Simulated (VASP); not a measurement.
# BeNi (F-43m) in VASP: single point with PBE

Aim: the single point of BeNi with PBE.

Everything below comes from runs of VASP 6.6.1. Logs are shortened: lines on timing, memory, paths and dates and some standing lists are left out, and cuts for length are marked.

### Step 1. The cell of the first run

Symmetry: F-43m, No. 216, cubic system. Conventional cell: a = 4.182 Å, b = 4.182 Å, c = 4.182 Å, α = 90.00°, β = 90.00°, γ = 90.00°. Be (site symmetry -43m) has 4 Ni at 1.81 Å within 2.4 Å. Ni (site symmetry -43m) has 4 Be at 1.81 Å within 2.4 Å.

### Step 2. Single point, PBE

File INCAR:

```
SYSTEM = BeNi
ALGO = Normal
EDIFF = 1E-6
ENCUT = 600
GGA = PE
GGA_COMPAT = .False.
ISIF = 2
ISMEAR = 1
LASPH = .True.
LCHARG = .False.
LREAL = .False.
LWAVE = .False.
NBANDS = 13
NELM = 120
PREC = Accurate
SIGMA = 0.185
```

File KPOINTS:

```
k-points
0
Gamma
  10 10 10
  0 0 0
```

File POSCAR:

```
BeNi
1.0
    0.0000000000      2.0910920000      2.0910920000
    2.0910920000      0.0000000000      2.0910920000
    2.0910920000      2.0910920000      0.0000000000
Be Ni
1 1
Direct
    0.0000000000      0.0000000000      0.0000000000
    0.2500000000      0.2500000000      0.2500000000
```

Potentials or basis: VASP PAW PBE potentials, release 64 (Be, Ni).

Run with:

```
> cat potpaw_PBE.64/Be/POTCAR potpaw_PBE.64/Ni/POTCAR > POTCAR
> mpirun -np 1 vasp_std > vasp.out
```

OUTCAR:

```text
SYSTEM = BeNi
   EDIFF = 1E-6
   ENCUT = 600
   GGA = PE
   ISIF = 2
   ISMEAR = 1
   LASPH = .True.
   LREAL = .False.
   NELM = 120
   PREC = Accurate

 ion  position               nearest neighbor table
   1  0.000  0.000  0.000-   2 1.81   2 1.81   2 1.81   2 1.81
   2  0.250  0.250  0.250-   1 1.81   1 1.81   1 1.81   1 1.81

  LATTYP: Found a face centered cubic cell.
 ALAT       =     4.1821840000

  Lattice vectors:

 A1 = (   0.0000000000,   2.0910920000,   2.0910920000)
 A2 = (   2.0910920000,   0.0000000000,   2.0910920000)
 A3 = (   2.0910920000,   2.0910920000,   0.0000000000)

Analysis of symmetry for initial positions (statically):
=====================================================================
 Subroutine PRICEL returns:
 Original cell was already a primitive cell.

 Routine SETGRP: Setting up the symmetry group for a
 face centered cubic supercell.

 Subroutine GETGRP returns: Found 24 space group operations
 (whereof 24 operations were pure point group operations)
 out of a pool of 48 trial point group operations.

The static configuration has the point symmetry T_d .

Analysis of symmetry for dynamics (positions and initial velocities):
=====================================================================
 Subroutine PRICEL returns:
 Original cell was already a primitive cell.

 Routine SETGRP: Setting up the symmetry group for a
 face centered cubic supercell.

 Subroutine GETGRP returns: Found 24 space group operations
 (whereof 24 operations were pure point group operations)
 out of a pool of 48 trial point group operations.

The dynamic configuration has the point symmetry T_d .

 Subroutine INISYM returns: Found 24 space group operations
 (whereof 24 operations are pure point group operations),
 and found     1 'primitive' translations

----------------------------------------------------------------------------------------

                                     Primitive cell

  volume of cell :      18.2873

  direct lattice vectors                    reciprocal lattice vectors
     0.000000000  2.091092000  2.091092000    -0.239109518  0.239109518  0.239109518
     2.091092000  0.000000000  2.091092000     0.239109518 -0.239109518  0.239109518
     2.091092000  2.091092000  0.000000000     0.239109518  0.239109518 -0.239109518

  length of vectors
     2.957250667  2.957250667  2.957250667     0.414149834  0.414149834  0.414149834

  position of ions in fractional coordinates (direct lattice)
     0.000000000  0.000000000  0.000000000
     0.250000000  0.250000000  0.250000000

  ion indices of the primitive-cell ions
   primitive index   ion index
                 1           1
                 2           2

----------------------------------------------------------------------------------------

 KPOINTS: k-points

Automatic generation of k-mesh.
 Grid dimensions read from file:
 generate k-points for:   10   10   10

 Generating k-lattice:

  Cartesian coordinates                     Fractional coordinates (reciprocal lattice)
    -0.023910952  0.023910952  0.023910952     0.100000000  0.000000000  0.000000000
     0.023910952 -0.023910952  0.023910952     0.000000000  0.100000000  0.000000000
     0.023910952  0.023910952 -0.023910952     0.000000000  0.000000000  0.100000000

  Length of vectors
     0.041414983  0.041414983  0.041414983

  Shift w.r.t. Gamma in fractional coordinates (k-lattice)
     0.000000000  0.000000000  0.000000000

 Subroutine IBZKPT returns following result:
 ===========================================

 Found     47 irreducible k-points:

 Following reciprocal coordinates:
            Coordinates               Weight
  0.000000  0.000000  0.000000      1.000000
  0.100000  0.000000  0.000000      8.000000
  0.200000  0.000000  0.000000      8.000000
  0.300000  0.000000  0.000000      8.000000
  0.400000  0.000000  0.000000      8.000000
  0.500000  0.000000  0.000000      4.000000
[... 16 lines left out ...]
  0.300000  0.300000  0.000000      6.000000
  0.400000  0.300000  0.000000     24.000000
 [... further k-points ...]
   k-points           NKPTS =     47   k-points in BZ     NKDIM =     47   number of bands    NBANDS=     13
   number of dos      NEDOS =    301   number of ions     NIONS =      2
   total plane-waves  NPLWV =  13824
   dimension x,y,z NGX =    24 NGY =   24 NGZ =   24
   dimension x,y,z NGXF=    48 NGYF=   48 NGZF=   48
   ions per type =               1   1
   NGX,Y,Z   is equivalent  to a cutoff of  13.49, 13.49, 13.49 a.u.
   NGXF,Y,Z  is equivalent  to a cutoff of  26.98, 26.98, 26.98 a.u.
 SYSTEM =  BeNi
   PREC   = accura    normal or accurate (medium, high low for compatibility)
   ISTART =      0    job   : 0-new  1-cont  2-samecut
   ICHARG =      2    charge: 1-file 2-atom 10-const
   ISPIN  =      1    spin polarized calculation?
   LNONCOLLINEAR =      F non collinear calculations
   LSORBIT =      F    spin-orbit coupling
   LASPH  =      T    aspherical Exc in radial PAW
   ENCUT  =  600.0 eV  44.10 Ry    6.64 a.u.   5.91  5.91  5.91*2*pi/ulx,y,z
   NELM   =    120;   NELMIN=  2; NELMDL= -5     # of ELM steps
   EDIFF  = 0.1E-05   stopping-criterion for ELM
   LREAL  =      F    real-space projection
   EDIFFG = 0.1E-04   stopping-criterion for IOM
   NSW    =      0    number of steps for IOM
   IBRION =     -1    ionic relax: 0-MD 1-quasi-New 2-CG
   NFREE  =      0    steps in history (QN), initial steepest desc. (CG)
   ISIF   =      2    stress and relaxation
   ISYM   =      2    0-nonsym 1-usesym 2-fastsym
   POTIM  = 0.5000    time-step for ionic-motion
   TEBEG  =    0.0;   TEEND  =   0.0 temperature during run
   PSTRESS=    0.0 pullay stress
   NELECT =      12.0000    total number of electrons
   NUPDOWN=      -1.0000    fix difference up-down
   EMIN   =  10.00;   EMAX   =-10.00  energy-range for DOS
   EFERMI =   0.00;   METHOD = LEGACY
   ISMEAR =     1;   SIGMA  =   0.18  broadening in eV -4-tet -1-fermi 0-gaus
   EFERMI_NEDOS =   21; number of points for ismear=-14 and -15
   IALGO  =     38    algorithm
   IMIX   =      4    mixing-type and parameters
     AMIX     =   0.40;   BMIX     =  1.00
     AMIX_MAG =   1.60;   BMIX_MAG =  1.00
  volume/ion in A,a.u.               =       9.14        61.70
  Fermi-wavevector in a.u.,A,eV,Ry     =   1.422609  2.688341 27.535679  2.023815
  Thomas-Fermi vector in A             =   2.543294
   LORBIT       =      0    0 simple, 1 ext, 2 COOP (PROOUT), +10 PAW based schemes
   GGA     = PE    functional components
   LHFCALC =     F    Hartree Fock is set to
   AEXX    =    0.0000 exact exchange contribution
   IVDW    =     0    specifies the selected vdW correction
   LEPSILON=     F    determine dielectric tensor
   LRPA    =     F    only Hartree local field effects (RPA)
 non-spin polarized calculation
 Methfessel and Paxton  Order N= 1 SIGMA  =   0.18
  energy-cutoff  :      600.00
  volume of cell :       18.29
 maximum number of plane-waves:       620
   NGX = 11   NGY = 11   NGZ = 11

 number of electron      12.0000003 magnetization

 Free energy of the ion-electron system (eV)
  ---------------------------------------------------
  ext. energy  EPLUGINS =         0.00000000
  ---------------------------------------------------
  free energy    TOTEN  =        -6.47883794 eV

  energy without entropy =       -6.47801997  energy(sigma->0) =       -6.47856528

 E-fermi :   8.3166     XC(G=0): -12.0393

 val. band max:        8.3035510874   @ k =   0.5000   0.0000   0.0000
 cond. band min:       8.3433199425   @ k =  -0.4000   0.2000   0.1000
 fundamental gap:      0.0397688551
 Fermi energy:         8.3166485253

 k-point     1 :       0.0000    0.0000    0.0000
  band No.  band energies     occupation
      1      -1.2216      2.00000
      2       4.6937      2.00000
      3       4.6937      2.00000
      4       4.6937      2.00000
      5       6.2310      2.00000
      6       6.2310      2.00000
      7      19.8236      0.00000
      8      19.8236      0.00000
      9      19.8236      0.00000
     10      23.5963      0.00000
     11      23.5963      0.00000
     12      23.5963      0.00000
     13      26.9916      0.00000

 k-point     2 :       0.1000    0.0000    0.0000
  band No.  band energies     occupation
      1      -0.9892      2.00000
      2       4.6784      2.00000
      3       4.7554      2.00000
      4       4.7554      2.00000
      5       6.2080      2.00000
      6       6.2080      2.00000
      7      18.1054      0.00000
      8      19.3239      0.00000
      9      19.3239      0.00000
     10      24.1082      0.00000
     11      24.2189      0.00000
     12      24.2189      0.00000
     13      26.5608      0.00000

 k-point     3 :       0.2000    0.0000    0.0000
  band No.  band energies     occupation
      1      -0.3043      2.00000
      2       4.6340      2.00000
      3       4.8902      2.00000
      4       4.8902      2.00000
      5       6.1894      2.00000
      6       6.1894      2.00000
      7      15.0251      0.00000
      8      18.3927      0.00000
      9      18.3927      0.00000
     10      24.1344      0.00000
     11      24.9273      0.00000
     12      24.9273      0.00000
     13      26.4282      0.00000
[... 305 lines left out ...]
 k-point    23 :       0.3000    0.3000    0.0000
  band No.  band energies     occupation
      1       1.2718      2.00000
      2       4.4955      2.00000
      3       5.5499      2.00000
      4       5.5499      2.00000
      5       5.6475      2.00000
      6       6.5372      2.00000
      7      13.8557      0.00000
      8      13.8557      0.00000
      9      15.0415      0.00000
     10      20.5499      0.00000
     11      21.3303      0.00000
     12      30.2870      0.00000
     13      30.2870      0.00000

 k-point    24 :       0.4000    0.3000    0.0000
  band No.  band energies     occupation
      1       2.0730      2.00000
      2       4.4956      2.00000
      3       5.3834      2.00000
      4       5.7439      2.00000
      5       6.2124      2.00000
      6       6.6094      2.00000
      7      11.9900     -0.00000
      8      13.1763      0.00000
      9      13.5838      0.00000
     10      20.6770      0.00000
     11      21.6293      0.00000
     12      30.4479      0.00000
     13      31.4194      0.00000

 [... further k-points ...]

------------------------ aborting loop because EDIFF is reached ----------------------------------------

  FORCE on cell =-STRESS in cart. coord.  units (eV):
  Direction    XX          YY          ZZ          XY          YZ          ZX
  --------------------------------------------------------------------------------------
  -------------------------------------------------------------------------------------
  Total        6.5568289      6.5568289      6.5568289      0.0000000      0.0000000     -0.0000000
  in kB      574.4536818    574.4536818    574.4536818      0.0000000      0.0000000     -0.0000000
  external PRESSURE =     574.4536818 kB  Pullay stress =       0.0000000 kB

 VOLUME and BASIS-vectors are now :
 -----------------------------------------------------------------------------
  energy-cutoff  :      600.00
  volume of cell :       18.29
      direct lattice vectors                 reciprocal lattice vectors
     0.000000000  2.091092000  2.091092000    -0.239109518  0.239109518  0.239109518
     2.091092000  0.000000000  2.091092000     0.239109518 -0.239109518  0.239109518
     2.091092000  2.091092000  0.000000000     0.239109518  0.239109518 -0.239109518

 POSITION                                       TOTAL-FORCE (eV/Angst)
 -----------------------------------------------------------------------------------
      0.00000      0.00000      0.00000        -0.000000     -0.000000     -0.000000
      1.04555      1.04555      1.04555         0.000000      0.000000      0.000000
 -----------------------------------------------------------------------------------
    total drift:                                0.000001      0.000001      0.000001

  FREE ENERGIE OF THE ION-ELECTRON SYSTEM (eV)
  ---------------------------------------------------
  free  energy   TOTEN  =        -6.4788379378 eV

  energy  without entropy=       -6.4780199693  energy(sigma->0) =       -6.47856528
```

Wall time 16 s (1 thread of Intel Xeon Platinum 8259CL at 2.50GHz (Skylake/Cascade Lake), shared host); peak memory 0.14 GiB.

What came out:

```yaml
Free_energy: -6.4788 eV
Pressure: 57.4 GPa
Band_gap_on_the_k_mesh: zero (band 6 reaches 8.56 eV, above the bottom of band 7 at 8.30 eV)
```

Spin polarisation is off, so any magnetic state and its effect on volume and gap are missing.
